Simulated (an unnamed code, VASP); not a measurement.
# Ge3F2 in two plane-wave programs

One calculation is typed for both programs; each brings its own data sets. How far apart do they land? The cell is taken from a series of runs on this material, whose earlier steps may have relaxed, scaled, displaced or heated it; both programs get it as it stands.

Program: the unnamed code. Level of theory: plane waves, with VASP 6.6.1 beside it; PBEsol, spin-orbit coupling. Results are calculated unless marked as measured.

### 1. Starting point

The cell holds 10 atoms: 6 Ge and 4 F. Its edges and angles: a = 4.001 Å, b = 5.658 Å, c = 36.800 Å, α = 90.0°, β = 90.0°, γ = 90.0°. It derives from Ge. Vacuum lies along c.

Coordinates:

```xyz
10
Lattice="4.0008 0.0000 0.0000 0.0000 5.6580 0.0000 0.0000 0.0000 36.8000" Properties=species:S:1:pos:R:3
Ge    0.0000    0.0177   16.4073
Ge    0.0000    4.2400   18.4000
Ge    2.0004    2.8325   18.4000
Ge    2.0004    1.3968   16.4073
Ge    0.0000    0.0177   20.3927
Ge    2.0004    1.3968   20.3927
F     0.0000    4.6334   15.0110
F     2.0004    2.4391   15.0110
F     0.0000    4.6334   21.7890
F     2.0004    2.4391   21.7890
```

### 2. VASP: single point, PBEsol, spin-orbit coupling

With cell and atoms fixed, the geometry can't cause a difference; cores, projectors, grids and the points listed under the comparison can.

Lines of VASP's logs that name or quote its potential files are left out.

The input, INCAR:

```
SYSTEM = Ge3F2
PREC = Accurate
ENCUT = 520
EDIFF = 1E-06
NELM = 200
ISMEAR = -1
SIGMA = 0.02
LREAL = .FALSE.
ALGO = Normal
GGA = PS
LNONCOLLINEAR = .TRUE.
MAGMOM = 0 0 0 0 0 0 0 0 0 0 0 0 0 0 0 0 0 0 0 0 0 0 0 0 0 0 0 0 0 0
NBANDS = 138
GGA_COMPAT = .FALSE.
LASPH = .TRUE.
LSORBIT = .TRUE.
LORBIT = 11
LWAVE = .FALSE.
LCHARG = .FALSE.
ISIF = 2
LDIPOL = .TRUE.
IDIPOL = 3
DIPOL = 0.5 0.5 0.5
LVHAR = .TRUE.
EFERMI = MIDGAP
NELMDL = -8
KPAR = 2
```

The input, POSCAR:

```
Ge3F2
1.0
    4.0008101680      0.0000000000      0.0000000000
    0.0000000000      5.6580000000      0.0000000000
    0.0000000000      0.0000000000     36.8000000000
Ge F
6 4
Direct
    0.0000000000      0.0031341128      0.4458517281
    0.0000000000      0.7493803981      0.5000000000
    0.5000000000      0.5006196019      0.5000000000
    0.5000000000      0.2468658872      0.4458517281
    0.0000000000      0.0031341128      0.5541482719
    0.5000000000      0.2468658872      0.5541482719
    0.0000000000      0.8189139309      0.4079086255
    0.5000000000      0.4310860691      0.4079086255
    0.0000000000      0.8189139309      0.5920913745
    0.5000000000      0.4310860691      0.5920913745
```

The input, KPOINTS:

```
Automatic mesh
0
Gamma
6 4 1
0 0 0
```

PAW data sets: Ge_d and F (PBE family, release 64).

Command:

```bash
$ mpirun -np 2 vasp_ncl
```

Numbers of over 12 decimals in the logs are rounded to 6 here.

The program printed:

```text
[banner, memory and clock lines left out]
running    2 mpi-ranks, on    1 nodes
 distrk:  each k-point on    1 cores,    2 groups
 distr:  one band on    1 cores,    1 groups

 POSCAR found type information on POSCAR GeF
 POSCAR found :  2 types and      10 ions
|                                                                             |
|               ----> ADVICE to this user running VASP <----                  |
|                                                                             |
|     You enforced a specific xc type in the INCAR file but a different       |
|     [... a line on the potential file left out ...]
|     I HOPE YOU KNOW WHAT YOU ARE DOING!                                     |
|                                                                             |

 LDA part: xc-table for (Slater+PW92), standard interpolation
 POSCAR, INCAR and KPOINTS ok, starting setup
 FFT: planning ... GRIDC
 FFT: planning ... GRID_SOFT
 FFT: planning ... GRID
 WAVECAR not read
 entering main loop
       N       E                     dE             d eps       ncg     rms          rms(c)
DAV:   1     0.147503560979E+04    0.14750E+04   -0.49817E+04  3762   0.205E+03
DAV:   2     0.279996092490E+03   -0.11950E+04   -0.11471E+04  4520   0.505E+02
DAV:   3    -0.196530211375E+02   -0.29965E+03   -0.29292E+03  4618   0.239E+02
DAV:   4    -0.498285379421E+02   -0.30176E+02   -0.29764E+02  3860   0.888E+01
DAV:   5    -0.509961893881E+02   -0.11677E+01   -0.11632E+01  4408   0.177E+01
DAV:   6    -0.510348410551E+02   -0.38652E-01   -0.38613E-01  4326   0.297E+00
DAV:   7    -0.510363347502E+02   -0.14937E-02   -0.14935E-02  4606   0.581E-01
DAV:   8    -0.510363886308E+02   -0.53881E-04   -0.53878E-04  4408   0.978E-02    0.113E+01
DAV:   9    -0.479227875041E+02    0.31136E+01   -0.88764E+00  5098   0.358E+01    0.549E+00
DAV:  10    -0.479844569370E+02   -0.61669E-01   -0.27861E+00  3708   0.824E+00    0.349E+00
DAV:  11    -0.479143018605E+02    0.70155E-01   -0.66086E-01  4444   0.108E+01    0.139E+00
DAV:  12    -0.478653735820E+02    0.48928E-01   -0.13739E-01  5030   0.690E+00    0.336E-01
DAV:  13    -0.478725890028E+02   -0.72154E-02   -0.59305E-02  4222   0.143E+00    0.239E-01
DAV:  14    -0.478755698028E+02   -0.29808E-02   -0.77090E-03  3852   0.763E-01    0.870E-02
[...]
DAV:  22    -0.478789315378E+02   -0.44782E-04   -0.16731E-06  2860   0.901E-03    0.156E-03
DAV:  23    -0.478789736850E+02   -0.42147E-04   -0.15201E-06  2750   0.540E-03    0.810E-04
DAV:  24    -0.478789934385E+02   -0.19754E-04   -0.24945E-07  2412   0.321E-03    0.562E-04
DAV:  25    -0.478790057991E+02   -0.12361E-04   -0.12120E-07  2284   0.239E-03    0.295E-04
DAV:  26    -0.478790115514E+02   -0.57522E-05   -0.40817E-08  2226   0.389E-03    0.204E-04
DAV:  27    -0.478790139515E+02   -0.24001E-05   -0.18293E-08  2104   0.109E-03    0.190E-04
DAV:  28    -0.478790152900E+02   -0.13386E-05    0.25899E-09  2054   0.123E-03    0.623E-05
DAV:  29    -0.478790160860E+02   -0.79599E-06    0.76640E-09  2028   0.428E-04
   1 F= -.47879016E+02 E0= -.47879016E+02  d E =-.196656E-07  mag=    -0.0000     0.0000     0.0000
```

Parts of OUTCAR (step 2):

```text
ion  position               nearest neighbor table
   1  0.000  0.003  0.446-   7 1.74   4 2.43   4 2.43   2 2.46
   2  0.000  0.749  0.500-   3 2.45   3 2.45   5 2.46   1 2.46
   3  0.500  0.501  0.500-   2 2.45   2 2.45   6 2.46   4 2.46
   4  0.500  0.247  0.446-   8 1.74   1 2.43   1 2.43   3 2.46
   5  0.000  0.003  0.554-   9 1.74   6 2.43   6 2.43   2 2.46
   6  0.500  0.247  0.554-  10 1.74   5 2.43   5 2.43   3 2.46
   7  0.000  0.819  0.408-   1 1.74
   8  0.500  0.431  0.408-   4 1.74
   9  0.000  0.819  0.592-   5 1.74
  10  0.500  0.431  0.592-   6 1.74

  LATTYP: Found a simple orthorhombic cell.
 ALAT       =     4.0008101680
 B/A-ratio  =     1.4142135624
 C/A-ratio  =     9.1981369909

 Subroutine GETGRP returns: Found  8 space group operations
 (whereof  4 operations were pure point group operations)

The static configuration has the point symmetry C_2v.
 The point group associated with its full space group is D_2h.

 Found     12 irreducible k-points:

   k-points           NKPTS =     12   k-points in BZ     NKDIM =     12   number of bands    NBANDS=    138

   dimension x,y,z NGX =    30 NGY =   42 NGZ =  280
   dimension x,y,z NGXF=    60 NGYF=   84 NGZF=  560

   ENCUT  =  520.0 eV  38.22 Ry    6.18 a.u.   7.44 10.52 68.42*2*pi/ulx,y,z

   NELECT =     112.0000    total number of electrons

 k-points in reciprocal lattice and weights: Automatic mesh
   0.00000000  0.00000000  0.00000000       0.042
   0.16666667  0.00000000  0.00000000       0.083
   0.33333333  0.00000000  0.00000000       0.083
   0.50000000  0.00000000  0.00000000       0.042
   0.00000000  0.25000000  0.00000000       0.083
   0.16666667  0.25000000  0.00000000       0.167
   0.33333333  0.25000000  0.00000000       0.167
   0.50000000  0.25000000  0.00000000       0.083
   0.00000000  0.50000000  0.00000000       0.042
   0.16666667  0.50000000  0.00000000       0.083
   0.33333333  0.50000000  0.00000000       0.083
   0.50000000  0.50000000  0.00000000       0.042

 dipolmoment           0.000000      0.000000     -0.000000 electrons x Angstroem

 average (electrostatic) potential at core
       1 -83.7348       2 -83.5100       3 -83.5100       4 -83.7348       5 -83.7348
       6 -83.7348       7 -84.0305       8 -84.0305       9 -84.0305      10 -84.0305

 E-fermi :  -4.3406

 k-point     1 :       0.0000    0.0000    0.0000
  band No.  band energies     occupation
    ...
    108      -6.4156      1.00000
    109      -5.3937      1.00000
    110      -5.3937      1.00000
    111      -4.6373      1.00000
    112      -4.6373      1.00000
    113      -3.6858      0.00000
    114      -3.6858      0.00000
    115      -3.4098      0.00000
    116      -3.4098      0.00000
    117      -2.8617      0.00000
    ...

 k-point     2 :       0.1667    0.0000    0.0000
  band No.  band energies     occupation
    ...
    108      -6.5039      1.00000
    109      -6.3819      1.00000
    110      -6.3819      1.00000
    111      -6.0865      1.00000
    112      -6.0865      1.00000
    113      -2.9386      0.00000
    114      -2.9386      0.00000
    115      -2.6219      0.00000
    116      -2.6219      0.00000
    117      -2.5353      0.00000
    ...

 k-point     3 :       0.3333    0.0000    0.0000
  band No.  band energies     occupation
    ...
    108      -6.7113      1.00000
    109      -6.5221      1.00000
    110      -6.5221      1.00000
    111      -6.2626      1.00000
    112      -6.2626      1.00000
    113      -3.5989      0.00000
    114      -3.5989      0.00000
    115      -2.2002      0.00000
    116      -2.2002      0.00000
    117      -1.8786      0.00000
    ...

  Total        3.2511435      0.9114179      0.1859452      0.0000000      0.0000000      0.0000000
  in kB        6.2529941      1.7529495      0.3576325      0.0000000      0.0000000      0.0000000
  external PRESSURE =       2.7878587 kB  Pullay stress =       0.0000000 kB

  energy-cutoff  :      520.00
  volume of cell :      833.03
      direct lattice vectors                 reciprocal lattice vectors
     4.000810168  0.000000000  0.000000000     0.249949375  0.000000000  0.000000000
     0.000000000  5.658000000  0.000000000     0.000000000  0.176740898  0.000000000
     0.000000000  0.000000000 36.800000000     0.000000000  0.000000000  0.027173913

 POSITION                                       TOTAL-FORCE (eV/Angst)
 -----------------------------------------------------------------------------------
      0.00000      0.01773     16.40734        -0.000000      0.055052      0.073135
      0.00000      4.23999     18.40000        -0.000000     -0.000016      0.000000
      2.00041      2.83251     18.40000        -0.000000      0.000016      0.000000
      2.00041      1.39677     16.40734         0.000000     -0.055052      0.073135
      0.00000      0.01773     20.39266        -0.000000      0.055052     -0.073135
      2.00041      1.39677     20.39266         0.000000     -0.055052     -0.073135
      0.00000      4.63342     15.01104        -0.000000     -0.056155     -0.073235
      2.00041      2.43908     15.01104         0.000000      0.056155     -0.073235
      0.00000      4.63342     21.78896        -0.000000     -0.056155      0.073235
      2.00041      2.43908     21.78896         0.000000      0.056155      0.073235
 -----------------------------------------------------------------------------------
    total drift:                                0.000000      0.000000      0.000000

  FREE ENERGIE OF THE ION-ELECTRON SYSTEM (eV)
  ---------------------------------------------------
  free  energy   TOTEN  =       -47.8790160860 eV

  energy  without entropy=      -47.8790160664  energy(sigma->0) =      -47.87901608

 vacuum level on the upper side and lower side of the slab         2.191         2.191

 Spin-Orbit-Coupling matrix elements
 Ion:    1  E_soc:     -0.0166518
 Ion:    2  E_soc:     -0.0182232
 Ion:    3  E_soc:     -0.0182232
 Ion:    4  E_soc:     -0.0166518
 Ion:    5  E_soc:     -0.0166518
 Ion:    6  E_soc:     -0.0166518
 Ion:    7  E_soc:     -0.0005103
 Ion:    8  E_soc:     -0.0005103
 Ion:    9  E_soc:     -0.0005103
 Ion:   10  E_soc:     -0.0005103

 total charge
# of ion       s       p       d       tot
------------------------------------------
    1        1.105   1.237  10.133  12.475
    2        1.120   1.281  10.019  12.420
    3        1.120   1.281  10.019  12.420
    4        1.105   1.237  10.133  12.475
    5        1.105   1.237  10.133  12.475
    6        1.105   1.237  10.133  12.475
    7        1.747   4.309   0.000   6.056
    8        1.747   4.309   0.000   6.056
    9        1.747   4.309   0.000   6.056
   10        1.747   4.309   0.000   6.056
--------------------------------------------------
tot         13.648  24.747  60.570  98.965

 magnetization (x)
# of ion       s       p       d       tot
------------------------------------------
    1        0.000   0.000   0.000   0.000
    2        0.000   0.000   0.000   0.000
    3        0.000   0.000   0.000   0.000
    4       -0.000  -0.000  -0.000  -0.000
    5       -0.000  -0.000  -0.000  -0.000
    6        0.000   0.000   0.000   0.000
    7        0.000   0.000   0.000   0.000
    8       -0.000  -0.000   0.000  -0.000
    9       -0.000  -0.000   0.000  -0.000
   10        0.000   0.000   0.000   0.000
--------------------------------------------------
tot         -0.000  -0.000   0.000  -0.000

 magnetization (y)
# of ion       s       p       d       tot
------------------------------------------
    1        0.000  -0.000   0.000   0.000
    2        0.000   0.000   0.000   0.000
    3        0.000   0.000   0.000   0.000
    4        0.000   0.000   0.000   0.000
    5       -0.000   0.000  -0.000  -0.000
    6        0.000  -0.000  -0.000  -0.000
    7       -0.000   0.000   0.000  -0.000
    8        0.000   0.000   0.000   0.000
    9        0.000   0.000   0.000   0.000
   10       -0.000   0.000   0.000  -0.000
--------------------------------------------------
tot          0.000   0.000   0.000   0.000

 magnetization (z)
# of ion       s       p       d       tot
------------------------------------------
    1        0.000   0.000   0.000   0.000
    2        0.000   0.000   0.000   0.000
    3        0.000   0.000   0.000   0.000
    4       -0.000   0.000   0.000  -0.000
    5        0.000   0.000   0.000   0.000
    6       -0.000   0.000   0.000  -0.000
    7        0.000  -0.000   0.000  -0.000
    8        0.000   0.000   0.000   0.000
    9        0.000  -0.000   0.000  -0.000
   10        0.000   0.000   0.000   0.000
--------------------------------------------------
tot         -0.000   0.000   0.000   0.000

[... 3 further parts left out ...]
```

The gap is read on the k-mesh alone, so it is an upper bound where the band edges lie off the mesh. The PAW data sets were made with PBE, which is usual practice but a small mismatch for other functionals.

[end of part 1 of 2]

[Lines on the potential files, build, host, timing and source positions are cut from VASP's logs without a mark.]

[Logs are printed without paths, hosts, clocks, repeated set-up lines and the standing remarks that a program may print on its own settings, such as how far it seeks lower states.]

[Hosts, paths, dates, database ids (printed as entryN), source tags and the programs' standing remarks are cut or masked in the printed files.]

[VASP runs that did not converge can be left out without a line of their own.]
